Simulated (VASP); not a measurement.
Given:

```yaml
crystal:
  lattice:
    - [4.79135, 0.00000, 0.00000]
    - [0.00000, 4.86999, 0.00000]
    - [0.00000, 0.00000, 3.24317]
  atoms:
    - { symbol: Sn, position: [0.50000, 0.50000, 0.50000] }
    - { symbol: Sn, position: [0.00000, 0.00000, 0.00000] }
    - { symbol: O, position: [0.29185, 0.32104, 0.00000] }
    - { symbol: O, position: [0.70815, 0.67896, 0.00000] }
    - { symbol: O, position: [0.79185, 0.17896, 0.50000] }
    - { symbol: O, position: [0.20815, 0.82104, 0.50000] }
```

These are PBEsol GGA, VASP's PBE PAW potentials (set 64) (plane waves; VASP 6.6.1) values and carry that method's errors. Settings: 400 eV cut-off, 5×5×7 Γ-centred mesh, Gaussian smearing of 0.010 eV, potentials Sn_d O.

At this cut-off the stress carries a Pulay error, which pulls relaxed volumes low.

**Question.** Give the force on each atom (eV/Å).

**Answer.** 
```
atom      Fx      Fy     Fz
----  ------  ------  -----
Sn1    0.000   0.000  0.000
Sn2    0.000   0.000  0.000
O3     0.106  -0.024  0.000
O4    -0.106   0.024  0.000
O5     0.106   0.024  0.000
O6    -0.106  -0.024  0.000
```

**Question.** Give the stress tensor in GPa (positive for a compressed cell).

**Answer.** 
```
-11.14    0.00    0.00
  0.00  -11.38    0.00
  0.00    0.00  -12.05
```
The pressure is its mean diagonal, -11.52 GPa.

The structure comes from a computed database's SnO2 entry (Pnnm); how it stands against other phases isn't given here. The cell was not relaxed at this level.
